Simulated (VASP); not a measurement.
# Ga₈N₇: nudged elastic band

Ga₈N₇, defect, 15 atoms in the cell. PBE, nudged elastic band; PAW potentials Ga_d, N (PBE set).

Path: a N atom hops into a neighbouring N vacancy; Moving images: 3.

## Input

INCAR.step1:
```
PREC = Normal ; ENCUT = 400
EDIFF = 1E-6 ; ISMEAR = 0
SIGMA = 0.05 ; LREAL = F
LASPH = T ; NELM = 100
ALGO = Normal ; LWAVE = F
LCHARG = F ; ISYM = 0
IBRION = 2 ; NSW = 100
ISIF = 2 ; EDIFFG = -0.02
POTIM = 0.5 ; KPAR = 6
```

INCAR.step3:
```
PREC = Normal ; ENCUT = 400
EDIFF = 1E-6 ; ISMEAR = 0
SIGMA = 0.05 ; LREAL = F
LASPH = T ; NELM = 100
ALGO = Normal ; LWAVE = F
LCHARG = F ; ISYM = 0
IBRION = 1 ; POTIM = 0.3
NSW = 100 ; EDIFFG = -0.05
SPRING = -5 ; IMAGES = 3
KPAR = 2
```

KPOINTS:
```
k-points
0
Gamma
  3 3 3
```

00/POSCAR:
```
Ga8N7
1.0
    0.0000000000      4.2704700000      4.2704700000
    4.2704700000      0.0000000000      4.2704700000
    4.2704700000      4.2704700000      0.0000000000
Ga N
8 7
Direct
    0.0000004101      0.0000005188      0.0000001480
    0.9996352029      0.9996352817      0.5003633526
    0.9996352963      0.5003632368      0.9996352280
    0.9996364112      0.5003648413      0.5003648509
    0.5003634592      0.9996350855      0.9996351846
    0.5003648628      0.9996368468      0.5003645175
    0.5003646945      0.5003650130      0.9996363876
    0.4999994743      0.5000001251      0.4999993030
    0.2499995886      0.2500003596      0.7500005139
    0.2500003823      0.7499999800      0.2499994116
    0.2499997800      0.7499993390      0.7500006675
    0.7500002315      0.2500007475      0.2499992282
    0.7499997680      0.2500002022      0.7500002875
    0.7500003851      0.7499997330      0.2499993506
    0.7500000533      0.7499986899      0.7500015686
```

01/POSCAR:
```
Ga8N7
1.0
    0.0000000000      4.2704700000      4.2704700000
    4.2704700000      0.0000000000      4.2704700000
    4.2704700000      4.2704700000      0.0000000000
Ga N
8 7
Direct
   -0.0051113525     -0.0051126826     -0.0068137714
    0.9989964915      0.9989967206      0.4900271167
    0.9680957633      0.5319036076      0.9999077431
    1.0044431477      0.4955571398      0.4949089433
    0.5318599517      0.9681394844      0.9998859301
    0.4955637620      1.0044370921      0.4949100389
    0.5010038101      0.5010031508      0.9880214961
    0.5051131171      0.5051110376      0.4829623788
    0.2498835203      0.2501166074      0.8617228749
    0.2491598095      0.7441832337      0.2430095309
    0.2508433523      0.7558229104      0.7363517779
    0.7441768272      0.2491569520      0.2430166832
    0.7558166467      0.2508404866      0.7363539231
    0.7500286824      0.7499712860      0.2524071412
    0.7501264706      0.7498729734      0.7333281932
```

02/POSCAR:
```
Ga8N7
1.0
    0.0000000000      4.2704700000      4.2704700000
    4.2704700000      0.0000000000      4.2704700000
    4.2704700000      4.2704700000      0.0000000000
Ga N
8 7
Direct
   -0.0025185556     -0.0025104288     -0.0151829904
    0.9974346895      0.9974429703      0.4863442982
    0.9518931619      0.5481066418      0.9830522147
    1.0034755540      0.4965243850      0.4850115960
    0.5483059224      0.9516937665      0.9830510783
    0.4965358454      1.0034645923      0.4850110571
    0.5025614933      0.5025610179      0.9812222703
    0.5025148423      0.5025142005      0.4797885660
    0.2496332683      0.2503667371      0.9833131101
    0.2488284659      0.7407899285      0.2381570824
    0.2511687067      0.7591999269      0.7277992475
    0.7407998701      0.2488316079      0.2381505992
    0.7592098991      0.2511719144      0.7277926418
    0.7500786674      0.7499209602      0.2481636017
    0.7500781693      0.7499217795      0.7183256269
```

03/POSCAR:
```
Ga8N7
1.0
    0.0000000000      4.2704700000      4.2704700000
    4.2704700000      0.0000000000      4.2704700000
    4.2704700000      4.2704700000      0.0000000000
Ga N
8 7
Direct
   -0.0010048916     -0.0010051652     -0.0214512064
    0.9948793270      0.9948797032      0.4836074176
    0.9681274515      0.5318725555      0.9666854112
    1.0044277959      0.4955715618      0.4722769492
    0.5318500269      0.9681501433      0.9666838351
    0.4955641618      1.0044359445      0.4722768246
    0.5051212554      0.5051197471      0.9733664845
    0.5010063345      0.5010040227      0.4765399576
    0.2501633713      0.2498365311      1.1049832754
    0.2491585683      0.7441836903      0.2301914982
    0.2508409303      0.7558146853      0.7235374085
    0.7441850433      0.2491595478      0.2301917641
    0.7558161273      0.2508418039      0.7235348145
    0.7498821027      0.7501178394      0.2333283767
    0.7499823956      0.7500173894      0.7142471891
```

04/POSCAR:
```
Ga8N7
1.0
    0.0000000000      4.2704700000      4.2704700000
    4.2704700000      0.0000000000      4.2704700000
    4.2704700000      4.2704700000      0.0000000000
Ga N
8 7
Direct
   -0.0003634758     -0.0003630540     -0.0329713576
    0.9999998642      1.0000006489      0.4666672260
    0.9996377977      0.5003628403      0.9670301972
    0.9996364988      0.5003617177      0.4663035501
    0.5003630325      0.9996380787      0.9670294977
    0.5003626758      0.9996367664      0.4663030675
    0.5000000281      0.4999993956      0.9666660612
    0.5003638915      0.5003628142      0.4663047037
    0.2500001500      0.2500000146      1.2166667452
    0.2500002140      0.7499999129      0.2166666674
    0.2500004235      0.7500000930      0.7166664117
    0.7499995543      0.2500002115      0.2166668499
    0.7499997729      0.2500002172      0.7166665545
    0.7499997840      0.7500001337      0.2166673229
    0.7499997886      0.7500002094      0.7166665027
```

POSCAR.step1:
```
Ga8N7
1.0
    0.0000000000      4.2704700000      4.2704700000
    4.2704700000      0.0000000000      4.2704700000
    4.2704700000      4.2704700000      0.0000000000
Ga N
8 7
Direct
    0.0000000000      0.0000000000      0.0000000000
    0.0000000000      0.0000000000      0.5000000000
    0.0000000000      0.5000000000      0.0000000000
    0.0000000000      0.5000000000      0.5000000000
    0.5000000000      0.0000000000      0.0000000000
    0.5000000000      0.0000000000      0.5000000000
    0.5000000000      0.5000000000      0.0000000000
    0.5000000000      0.5000000000      0.5000000000
    0.2500000000      0.2500000000      0.7500000000
    0.2500000000      0.7500000000      0.2500000000
    0.2500000000      0.7500000000      0.7500000000
    0.7500000000      0.2500000000      0.2500000000
    0.7500000000      0.2500000000      0.7500000000
    0.7500000000      0.7500000000      0.2500000000
    0.7500000000      0.7500000000      0.7500000000
```

POSCAR.step2:
```
Ga8N7
1.0
    0.0000000000      4.2704700000      4.2704700000
    4.2704700000      0.0000000000      4.2704700000
    4.2704700000      4.2704700000      0.0000000000
Ga N
8 7
Direct
    0.0000000000      0.0000000000      0.0000000000
    0.0000000000      0.0000000000      0.5000000000
    0.0000000000      0.5000000000      0.0000000000
    0.0000000000      0.5000000000      0.5000000000
    0.5000000000      0.0000000000      0.0000000000
    0.5000000000      0.0000000000      0.5000000000
    0.5000000000      0.5000000000      0.0000000000
    0.5000000000      0.5000000000      0.5000000000
    0.2500000000      0.2500000000      0.2500000000
    0.2500000000      0.7500000000      0.2500000000
    0.2500000000      0.7500000000      0.7500000000
    0.7500000000      0.2500000000      0.2500000000
    0.7500000000      0.2500000000      0.7500000000
    0.7500000000      0.7500000000      0.2500000000
    0.7500000000      0.7500000000      0.7500000000
```

Commands (each step's output is kept before the next begins):
```
cat potpaw_PBE.64/Ga_d/POTCAR potpaw_PBE.64/N/POTCAR > POTCAR
cp INCAR.step1 INCAR
cp POSCAR.step1 POSCAR
mpirun -np 6 vasp_std > vasp.out
cp POSCAR.step2 POSCAR
mpirun -np 6 vasp_std > vasp.out
# 00 and 04 hold the relaxed ends, the second shifted as a whole so that the mean position stays; the images between are interpolated (pair-distance (IDPP))
cp INCAR.step3 INCAR
mpirun -np 6 vasp_std > vasp.out
```

## Result

- Barrier (eV): 2.639
- Barrier of the reverse step (eV): 2.639
- Energy of the second end over the first (eV): 0.000
- Top of the path (share of its length): 0.50
- Length of the path (Å): 3.69
- Steps of the band: 16
- Ionic steps, all stages: 20
- Electronic steps, all stages: 455

Energy along the relaxed band:

| Image | Distance along the path (Å) | Energy above the first end (eV) | Slope along the path (eV/Å) | Largest force across the path (eV/Å) |
|---|---|---|---|---|
| 0 | 0.000 | 0.000 | relaxed end |  |
| 1 | 0.924 | 0.672 | 1.834 | 0.041 |
| 2 | 1.848 | 2.639 | -0.021 | 0.008 |
| 3 | 2.771 | 0.667 | -1.825 | 0.036 |
| 4 | 3.692 | -0.000 | relaxed end |  |

The cell is GaN (16 atoms) with one N atom missing.

The two ends have the same energy within 0.01 eV.

Limits: the cell holds 15 atoms, so the vacancy or interstitial meets its own images and the barrier isn't that of a lone defect; the atom stays on the straight, symmetric line between the sites, so the barrier is an upper bound: a way around it wasn't tried.

VASP 6.6.1 took 1189 s on 6 cores (Intel Xeon Platinum 8259CL @ 2.50GHz (Skylake/Cascade Lake)), a shared host.
